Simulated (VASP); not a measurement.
# Be3Se2O (Imm2) in VASP: a series of runs

Runs on Be3Se2O. Level: PBE. Tasks: relaxation of cell and atoms.

Everything below comes from runs of VASP 6.6.1. Logs are shortened: lines on timing, memory, paths and dates and some standing lists are left out, and cuts for length are marked.

### 1 The structure

The structure is orthorhombic, space group Imm2 (No. 44). Conventional cell: a = 3.400 Å, b = 10.200 Å, c = 4.810 Å, α = 90.00°, β = 90.00°, γ = 90.00°. Be (site symmetry m) has 3 Se at 2.08 Å and 1 O at 2.08 Å as nearest neighbours. Be (site symmetry mm2) has 2 O at 2.08 Å and 2 Se at 2.08 Å as nearest neighbours. Se (site symmetry m) is surrounded by 4 Be at 2.08 Å. O (site symmetry mm2) is surrounded by 4 Be at 2.08 Å.

The cell was built by a generator and needn't be a form met in nature.

### 2 Relaxation of cell and atoms, PBE

INCAR reads:

```
SYSTEM = Be3Se2O
PREC = Normal
ENCUT = 520
EDIFF = 1E-4
ISMEAR = 0
SIGMA = 0.15
LREAL = .FALSE.
LASPH = .TRUE.
NELM = 60
ALGO = Fast
ISIF = 3
LWAVE = .FALSE.
LCHARG = .FALSE.
GGA = PE
IBRION = 2
NSW = 24
EDIFFG = -0.08
```

KPOINTS reads:

```
Automatic mesh
0
G
  5 5 5
  0 0 0
```

POSCAR reads:

```
Be3Se2O
1.0
   -1.7000000000      5.1000000000      2.4050000000
    1.7000000000     -5.1000000000      2.4050000000
    1.7000000000      5.1000000000     -2.4050000000
Be Se O
3 2 1
Direct
    0.4167000000      0.2500000000      0.1667000000
    0.0833000000      0.2500000000      0.8333000000
    0.7500000000      0.2500000000      0.5000000000
    0.3333000000      0.0000000000      0.3333000000
    0.6667000000      0.0000000000      0.6667000000
    0.0000000000      0.0000000000      0.0000000000
```

Potentials or basis: VASP PAW PBE potentials, release 64 (Be, Se, O).

Started as:

```sh
$ cat potpaw_PBE.64/Be/POTCAR potpaw_PBE.64/Se/POTCAR potpaw_PBE.64/O/POTCAR > POTCAR
$ mpirun -np 1 vasp_std > vasp.out
```

OUTCAR:

```text
SYSTEM = Be3Se2O
   PREC = Normal
   ENCUT = 520
   EDIFF = 1E-4
   ISMEAR = 0
   LREAL = .FALSE.
   LASPH = .TRUE.
   NELM = 60
   ISIF = 3
   GGA = PE
   IBRION = 2
   NSW = 24
   EDIFFG = -0.08

 ion  position               nearest neighbor table
   1  0.417  0.250  0.167-   4 2.08   5 2.08   5 2.08   6 2.08
   2  0.083  0.250  0.833-   5 2.08   4 2.08   4 2.08   6 2.08
   3  0.750  0.250  0.500-   6 2.08   6 2.08   5 2.08   4 2.08
   4  0.333  0.000  0.333-   1 2.08   2 2.08   2 2.08   3 2.08
   5  0.667  0.000  0.667-   2 2.08   1 2.08   1 2.08   3 2.08
   6  0.000  0.000  0.000-   3 2.08   3 2.08   2 2.08   1 2.08

  LATTYP: Found a body centered orthorhombic cell.
 ALAT       =     3.4000000000
 B/A-ratio  =     1.4147058824
 C/A-ratio  =     3.0000000000

  Lattice vectors:

 A1 = (  -1.7000000000,   5.1000000000,  -2.4050000000)
 A2 = (   1.7000000000,   5.1000000000,   2.4050000000)
 A3 = (   1.7000000000,  -5.1000000000,  -2.4050000000)

Analysis of symmetry for initial positions (statically):
=====================================================================
 Subroutine PRICEL returns:
 Original cell was already a primitive cell.

 Routine SETGRP: Setting up the symmetry group for a
 body centered orthorhombic supercell.

 Subroutine GETGRP returns: Found  4 space group operations
 (whereof  4 operations were pure point group operations)
 out of a pool of  8 trial point group operations.

The static configuration has the point symmetry C_2v.

Analysis of symmetry for dynamics (positions and initial velocities):
=====================================================================
 Subroutine PRICEL returns:
 Original cell was already a primitive cell.

 Routine SETGRP: Setting up the symmetry group for a
 body centered orthorhombic supercell.

 Subroutine GETGRP returns: Found  4 space group operations
 (whereof  4 operations were pure point group operations)
 out of a pool of  8 trial point group operations.

The dynamic configuration has the point symmetry C_2v.

 Subroutine INISYM returns: Found  4 space group operations
 (whereof  4 operations are pure point group operations),
 and found     1 'primitive' translations

----------------------------------------------------------------------------------------

                                     Primitive cell

  volume of cell :      83.4054

  direct lattice vectors                    reciprocal lattice vectors
    -1.700000000  5.100000000  2.405000000     0.000000000  0.098039216  0.207900208
     1.700000000 -5.100000000  2.405000000     0.294117647  0.000000000  0.207900208
     1.700000000  5.100000000 -2.405000000     0.294117647  0.098039216  0.000000000

  length of vectors
     5.889314476  5.889314476  5.889314476     0.229856878  0.360177299  0.310027222

  position of ions in fractional coordinates (direct lattice)
     0.416700000  0.250000000  0.166700000
     0.083300000  0.250000000  0.833300000
     0.750000000  0.250000000  0.500000000
     0.333300000  0.000000000  0.333300000
     0.666700000  0.000000000  0.666700000
     0.000000000  0.000000000  0.000000000

  ion indices of the primitive-cell ions
   primitive index   ion index
                 1           1
                 2           2
                 3           3
                 4           4
                 5           5
                 6           6

----------------------------------------------------------------------------------------

 KPOINTS: Automatic mesh

Automatic generation of k-mesh.
 Grid dimensions read from file:
 generate k-points for:    5    5    5

 Generating k-lattice:

  Cartesian coordinates                     Fractional coordinates (reciprocal lattice)
     0.000000000  0.019607843  0.041580042     0.200000000  0.000000000 -0.000000000
     0.058823529  0.000000000  0.041580042     0.000000000  0.200000000 -0.000000000
     0.058823529  0.019607843  0.000000000     0.000000000  0.000000000  0.200000000

  Length of vectors
     0.045971376  0.072035460  0.062005444

  Shift w.r.t. Gamma in fractional coordinates (k-lattice)
     0.000000000  0.000000000  0.000000000

 Subroutine IBZKPT returns following result:
 ===========================================

 Found     27 irreducible k-points:

 Following reciprocal coordinates:
            Coordinates               Weight
  0.000000  0.000000  0.000000      1.000000
  0.200000 -0.000000  0.000000      4.000000
  0.400000 -0.000000  0.000000      4.000000
 -0.000000  0.200000  0.000000      4.000000
  0.200000  0.200000  0.000000      8.000000
  0.400000  0.200000  0.000000      8.000000
[... 16 lines left out ...]
 -0.400000 -0.200000  0.200000      4.000000
 -0.200000 -0.200000  0.200000      2.000000
 [... further k-points ...]
   k-points           NKPTS =     27   k-points in BZ     NKDIM =     27   number of bands    NBANDS=     16
   number of dos      NEDOS =    301   number of ions     NIONS =      6
[... 11 lines left out ...]
   LNONCOLLINEAR =      F non collinear calculations
   LSORBIT =      F    spin-orbit coupling
   LASPH  =      T    aspherical Exc in radial PAW
   ENCUT  =  520.0 eV  38.22 Ry    6.18 a.u.  10.95 10.95 10.95*2*pi/ulx,y,z
   NELM   =     60;   NELMIN=  2; NELMDL= -5     # of ELM steps
   EDIFF  = 0.1E-03   stopping-criterion for ELM
   LREAL  =      F    real-space projection
   EDIFFG = -.8E-01   stopping-criterion for IOM
   NSW    =     24    number of steps for IOM
   IBRION =      2    ionic relax: 0-MD 1-quasi-New 2-CG
   NFREE  =      1    steps in history (QN), initial steepest desc. (CG)
   ISIF   =      3    stress and relaxation
   ISYM   =      2    0-nonsym 1-usesym 2-fastsym
   POTIM  = 0.5000    time-step for ionic-motion
   TEBEG  =    0.0;   TEEND  =   0.0 temperature during run
   PSTRESS=    0.0 pullay stress
   NELECT =      24.0000    total number of electrons
   NUPDOWN=      -1.0000    fix difference up-down
   EMIN   =  10.00;   EMAX   =-10.00  energy-range for DOS
   EFERMI =   0.00;   METHOD = LEGACY
   ISMEAR =     0;   SIGMA  =   0.15  broadening in eV -4-tet -1-fermi 0-gaus
   EFERMI_NEDOS =   21; number of points for ismear=-14 and -15
   IALGO  =     68    algorithm
   IMIX   =      4    mixing-type and parameters
     AMIX     =   0.40;   BMIX     =  1.00
     AMIX_MAG =   1.60;   BMIX_MAG =  1.00
  volume/ion in A,a.u.               =      13.90        93.81
  Fermi-wavevector in a.u.,A,eV,Ry     =   1.080805  2.042425 15.893491  1.168139
  Thomas-Fermi vector in A             =   2.216805
   LORBIT       =      0    0 simple, 1 ext, 2 COOP (PROOUT), +10 PAW based schemes
   GGA     = PE    functional components
   LHFCALC =     F    Hartree Fock is set to
   AEXX    =    0.0000 exact exchange contribution
   IVDW    =     0    specifies the selected vdW correction
   LEPSILON=     F    determine dielectric tensor
   LRPA    =     F    only Hartree local field effects (RPA)
 conjugate gradient relaxation of ions
 non-spin polarized calculation
 RMM-DIIS sequential band-by-band and
 Gauss-broadening in eV      SIGMA  =   0.15
  energy-cutoff  :      520.00
  volume of cell :       83.41
 maximum number of plane-waves:      2271
   NGX = 21   NGY = 21   NGZ = 21

--------------------------------------- Ionic step        1  -------------------------------------------

 number of electron      24.0000001 magnetization

 Free energy of the ion-electron system (eV)
  ---------------------------------------------------
  ext. energy  EPLUGINS =         0.00000000
  ---------------------------------------------------
  free energy    TOTEN  =       -28.33008491 eV

  energy without entropy =      -28.33008491  energy(sigma->0) =      -28.33008491

------------------------ aborting loop because EDIFF is reached ----------------------------------------

  FORCE on cell =-STRESS in cart. coord.  units (eV):
  Direction    XX          YY          ZZ          XY          YZ          ZX
  --------------------------------------------------------------------------------------
  -------------------------------------------------------------------------------------
  Total        2.7972595      2.1385108      1.6522652      0.0000000      0.0000000      0.0000000
  in kB       53.7339990     41.0797563     31.7392146      0.0000000      0.0000000      0.0000000
  external PRESSURE =      42.1843233 kB  Pullay stress =       0.0000000 kB
[... 65 lines left out ...]
  energy  without entropy=      -29.4512321290  energy(sigma->0) =      -29.45123213

--------------------------------------- Ionic step        3  -------------------------------------------

 number of electron      23.9999992 magnetization

 E-fermi :   3.8155     XC(G=0):  -9.3600

 val. band max:        3.1256326966   @ k =   0.4000  -0.4000   0.4000
 cond. band min:       5.2509554257   @ k =   0.0000   0.0000   0.0000
 fundamental gap:      2.1253227291
 Fermi energy:         3.8155270921

 k-point     1 :       0.0000    0.0000    0.0000
  band No.  band energies     occupation
      1     -14.6793      2.00000
      2     -10.3070      2.00000
      3      -8.8120      2.00000
      4      -1.6870      2.00000
      5      -1.4802      2.00000
      6      -1.1727      2.00000
[... 8 lines left out ...]
     15       8.1170      0.00000
     16       9.0629      0.00000
[... 634 lines left out ...]
  energy  without entropy=      -30.4439266933  energy(sigma->0) =      -30.44392669

--------------------------------------- Ionic step        8  -------------------------------------------

 number of electron      24.0000006 magnetization

 Free energy of the ion-electron system (eV)
  ---------------------------------------------------
  ext. energy  EPLUGINS =         0.00000000
  ---------------------------------------------------
  free energy    TOTEN  =       -30.44886607 eV

  energy without entropy =      -30.44886607  energy(sigma->0) =      -30.44886607

 E-fermi :   5.3449     XC(G=0):  -9.9098

 val. band max:        4.6893785138   @ k =   0.4000  -0.4000   0.4000
 cond. band min:       6.4015841597   @ k =   0.4000  -0.4000   0.4000
 fundamental gap:      1.7122056459
 Fermi energy:         5.3449293330

 k-point     1 :       0.0000    0.0000    0.0000
  band No.  band energies     occupation
      1     -15.0491      2.00000
      2      -9.5593      2.00000
      3      -7.6442      2.00000
      4      -1.8431      2.00000
      5      -1.1620      2.00000
      6      -0.7898      2.00000
[... 8 lines left out ...]
     15       9.7114      0.00000
     16      10.5607      0.00000
[... 470 lines left out ...]
  FREE ENERGIE OF THE ION-ELECTRON SYSTEM (eV)
  ---------------------------------------------------
  free  energy   TOTEN  =       -30.4488660699 eV

  energy  without entropy=      -30.4488660699  energy(sigma->0) =      -30.44886607

 reached required accuracy - stopping structural energy minimisation
```

Wall time 2.3 min (1 thread of Intel Xeon Platinum 8259CL at 2.50GHz (Skylake/Cascade Lake), shared host); peak memory 0.24 GiB.

Results:

* Free energy: -30.4489 eV
* Relaxed volume: 13.41 Å³/atom
* Relaxed cell: a = 5.835 Å, b = 5.835 Å, c = 5.835 Å, α = 146.03°, β = 59.22°, γ = 133.02°
* Space group after relaxing (to 0.05 Å): Imm2 (No. 44)
* Energy gained by relaxing: 353.1 meV/atom
* Ionic steps: 8
* Pressure after relaxing: 0.1 GPa
* Largest force after relaxing: 0.079 eV/Å
* Band gap on the k mesh: 1.71 eV, direct

Forces on the atoms (eV/Å):
```
Be   0.000 -0.079  0.001
Be   0.000  0.079  0.001
Be   0.000  0.000 -0.034
Se   0.000 -0.025  0.020
Se   0.000  0.025  0.020
O    0.000  0.000 -0.008
```

Step by step:
```tsv
step	energy change (eV)	largest force (eV/Å)	pressure (GPa)	volume (Å³)
1	0.0000	3.4971	4.22	83.41
2	-1.1211	2.0347	-4.79	87.90
3	-1.4455	1.2467	-9.82	91.64
4	-2.0817	0.6266	-0.97	81.23
5	-2.0837	0.5814	-1.63	81.73
6	-2.1135	0.1561	0.05	80.45
7	-2.1138	0.1858	0.21	80.31
8	-2.1188	0.0786	0.12	80.43
```

Final structure:
```
CELL_PARAMETERS angstrom
-1.70443 5.07297 2.32558
1.70443 -5.07297 2.32558
1.70443 5.07297 -2.32558
ATOMIC_POSITIONS crystal
Be 0.34077 0.20602 0.13475
Be 0.07128 0.20602 0.86525
Be 0.82535 0.32535 0.50000
Se 0.33931 0.00115 0.33816
Se 0.66299 0.00115 0.66184
O 0.01030 0.01030 0.00000
```

Levels at points of the mesh, in eV from the valence-band top:
```tsv
k point	band 9	band 10	band 11	band 12	band 13	band 14	band 15	band 16
(0.00, 0.00, 0.00)	-1.71	-1.56	-1.49	-0.21	1.88	4.04	5.02	5.87
```

Caveat: the k mesh is coarse (spacing up to 0.45 Å⁻¹), so the values aren't converged; an odd mesh through Γ misses points on the zone boundary, where band edges often lie; the relaxation stopped at a loose force limit of 0.08 eV/Å, so its end isn't a converged minimum.

### 3 Relaxation of cell and atoms, PBE

This run uses another cell than the first one, of 16.93 Å³/atom, 1.218 times its volume.

INCAR is that of step 2.

KPOINTS reads:

```
Automatic mesh
0
G
  3 3 3
  0 0 0
```

POSCAR reads:

```
Be3Se2O
1.0
    4.8867362900      0.0000000000      0.0000000000
   -2.4433681500      4.2320377700      0.0000000000
    0.0000000000      0.0000000000      4.9110338500
Be Se O
3 2 1
Direct
    0.2038396600      0.7961603400      0.0000000000
    0.2038396600      0.4076793200      0.0000000000
    0.5923206800      0.7961603400      0.0000000000
    0.0000000000      0.0000000000      0.5000000000
    0.6666666700      0.3333333300      0.0000000000
    0.0000000000      0.0000000000      0.0000000000
```

Potentials or basis: VASP PAW PBE potentials, release 64 (Be, Se, O).

Started as:

```sh
$ cat potpaw_PBE.64/Be/POTCAR potpaw_PBE.64/Se/POTCAR potpaw_PBE.64/O/POTCAR > POTCAR
$ mpirun -np 1 vasp_std > vasp.out
```

Run time: 38 s. Hardware: 1 thread of Intel Xeon Platinum 8259CL at 2.50GHz (Skylake/Cascade Lake), shared host; peak memory 0.16 GiB.

The run converged. Its results:

| Quantity | Value |
| --- | --- |
| Free energy | -24.9612 eV |
| Relaxed volume | 17.75 Å³/atom |
| Relaxed cell | a = 4.951 Å, b = 4.951 Å, c = 5.016 Å, α = 90.00°, β = 90.00°, γ = 120.00° |
| Space group after relaxing (to 0.05 Å) | P-6m2 (No. 187) |
| Energy gained by relaxing | 169.0 meV/atom |
| Ionic steps | 8 |
| Pressure after relaxing | -0.3 GPa |
| Largest force after relaxing | 0.024 eV/Å |
| Band gap on the k mesh | none (metal or under the smearing width) |

Forces on the atoms (eV/Å):
```
Be   0.021 -0.012  0.000
Be   0.000  0.024  0.000
Be  -0.021 -0.012  0.000
Se   0.000  0.000  0.000
Se   0.000  0.000  0.000
O    0.000  0.000  0.000
```

Stress tensor (GPa, compression positive):
```
-0.68  0.00  0.00
 0.00 -0.68  0.00
 0.00  0.00  0.53
```

The path:
```
step  energy change (eV)  largest force (eV/Å)  pressure (GPa)  volume (Å³)
   1              0.0000                4.2798            0.21       101.56
   2             -0.9142                1.0076            2.99       101.88
   3             -0.9826                0.0587            1.51       101.81
   4             -0.9827                0.0132            1.53       101.81
   5             -0.9996                0.0766            0.29       104.12
   6             -1.0016                0.1579           -0.79       106.27
   7             -1.0024                0.1375           -0.57       105.61
   8             -1.0143                0.0244           -0.28       106.50
```

Final structure:
```
Be Se O
1.0
     4.95147    0.00000    0.00000
    -2.47574    4.28810    0.00000
     0.00000    0.00000    5.01585
Be Se O
3 2 1
Direct
  0.18302 0.81698 0.00000
  0.18302 0.36604 0.00000
  0.63396 0.81698 0.00000
  0.00000 0.00000 0.50000
  0.66667 0.33333 0.00000
  0.00000 0.00000 0.00000
```

Levels at points of the mesh, in eV from the Fermi level:
```
           k point  band 8  band 9  band 10  band 11  band 12  band 13  band 14  band 15  band 16
(0.00, 0.00, 0.00)   -3.67   -2.82    -1.51    -0.41    -0.41     1.81     4.53     4.79     4.80
```

Caveat: the k mesh is coarse (spacing up to 0.49 Å⁻¹), so the values aren't converged; the relaxation stopped at a loose force limit of 0.08 eV/Å, so its end isn't a converged minimum.

### 4 Relaxation of cell and atoms, PBE

This run uses another cell than the first one, of 17.17 Å³/atom, 1.235 times its volume.

INCAR is that of step 3.

KPOINTS reads:

```
Automatic mesh
0
G
  4 4 3
  0 0 0
```

POSCAR reads:

```
Be3Se2O
1.0
    4.6029860700      0.0000000000      0.0000000000
   -2.3014930400      3.9863028700      0.0000000000
    0.0000000000      0.0000000000      5.6141110600
Be Se O
3 2 1
Direct
    0.5000000000      0.0000000000      0.0000000000
    0.5000000000      0.5000000000      0.0000000000
    0.0000000000      0.5000000000      0.0000000000
    0.6666666700      0.3333333300      0.7700452800
    0.3333333300      0.6666666700      0.2299547200
    0.0000000000      0.0000000000      0.5000000000
```

Started as:

```sh
$ cat potpaw_PBE.64/Be/POTCAR potpaw_PBE.64/Se/POTCAR potpaw_PBE.64/O/POTCAR > POTCAR
$ mpirun -np 1 vasp_std > vasp.out
```

It took 2.2 min on 1 thread of Intel Xeon Platinum 8259CL at 2.50GHz (Skylake/Cascade Lake), shared host; peak memory 0.18 GiB.

The run converged. Its results:

| Quantity | Value |
| --- | --- |
| Free energy | -20.0605 eV |
| Relaxed volume | 17.31 Å³/atom |
| Relaxed cell | a = 4.485 Å, b = 4.485 Å, c = 5.963 Å, α = 90.00°, β = 90.00°, γ = 120.00° |
| Space group after relaxing (to 0.05 Å) | P-3m1 (No. 164) |
| Energy gained by relaxing | 449.2 meV/atom |
| Ionic steps | 16 |
| Pressure after relaxing | 0.0 GPa |
| Largest force after relaxing | 0.034 eV/Å |
| Band gap on the k mesh | none (metal or under the smearing width) |

Forces in eV/Å, atoms in the order of the input:
```
Be   0.000  0.000  0.000
Be   0.000  0.000  0.000
Be   0.000  0.000  0.000
Se   0.000  0.000 -0.034
Se   0.000  0.000  0.034
O    0.000  0.000  0.000
```

Stress tensor (GPa, compression positive):
```
-0.32  0.00  0.00
 0.00 -0.32  0.00
 0.00  0.00  0.49
```

The path:
```tsv
step	energy change (eV)	largest force (eV/Å)	pressure (GPa)	volume (Å³)
1	0.0000	8.5613	22.17	103.01
2	-0.4130	3.2691	-11.66	142.50
3	-2.5555	0.1875	-2.70	120.08
4	-2.5725	0.1580	-1.79	118.90
5	-2.5749	0.3629	-1.33	118.21
6	-2.5740	0.4610	-0.95	117.90
7	-2.5997	0.4437	-0.66	115.79
8	-2.6569	0.3600	-0.10	109.60
9	-2.6564	0.2031	1.20	97.88
10	-2.6251	0.8433	-1.03	98.34
11	-2.6623	0.1385	1.15	98.02
12	-2.6724	0.4638	-0.60	101.11
13	-2.6731	0.3983	-0.52	100.53
14	-2.6844	0.2917	0.15	101.51
15	-2.6948	0.1079	-0.13	104.49
16	-2.6955	0.0339	-0.05	103.87
```

Final structure:
```
CELL_PARAMETERS angstrom
4.48476 0.00000 0.00000
-2.24238 3.88392 0.00000
0.00000 0.00000 5.96347
ATOMIC_POSITIONS crystal
Be 0.50000 0.00000 0.00000
Be 0.50000 0.50000 0.00000
Be 0.00000 0.50000 0.00000
Se 0.66667 0.33333 0.71787
Se 0.33333 0.66667 0.28213
O 0.00000 0.00000 0.50000
```

Levels at points of the mesh, in eV from the Fermi level:
| k point | band 11 | band 12 | band 13 | band 14 | band 15 | band 16 |
| --- | --- | --- | --- | --- | --- | --- |
| (0.00, 0.00, 0.00) | -0.34 | -0.34 | -0.12 | 0.93 | 1.47 | 1.47 |
| (0.50, 0.00, 0.00) | -0.55 | -0.32 | 0.28 | 2.33 | 2.65 | 3.35 |

Caveat: the k mesh is coarse (spacing up to 0.39 Å⁻¹), so the values aren't converged; the relaxation stopped at a loose force limit of 0.08 eV/Å, so its end isn't a converged minimum.

### 5 Summary

```tsv
k mesh	gap on the mesh (eV)	pressure (GPa)	relaxed volume (Å³/atom)	largest force (eV/Å)
5 × 5 × 5	1.71	0.1	13.41	0.08
3 × 3 × 3	none	-0.3	17.75	0.02
4 × 4 × 3	none	0.0	17.31	0.03
```

Alike in all rows: task relaxation of cell and atoms; level PBE; potentials or basis VASP PAW PBE potentials, release 64 (Be, Se, O); no spin polarisation; cell relaxed; cutoff (eV) 520; smearing gaussian 0.15 eV; the mesh is coarse, so values aren't converged.

Caveats: all runs use coarse meshes; the relaxation stopped at a loose force limit of 0.08 eV/Å, so its end isn't a converged minimum; an odd mesh through Γ misses points on the zone boundary, where band edges often lie (some runs).

Absolute energies hang on the potentials; compare differences alone.
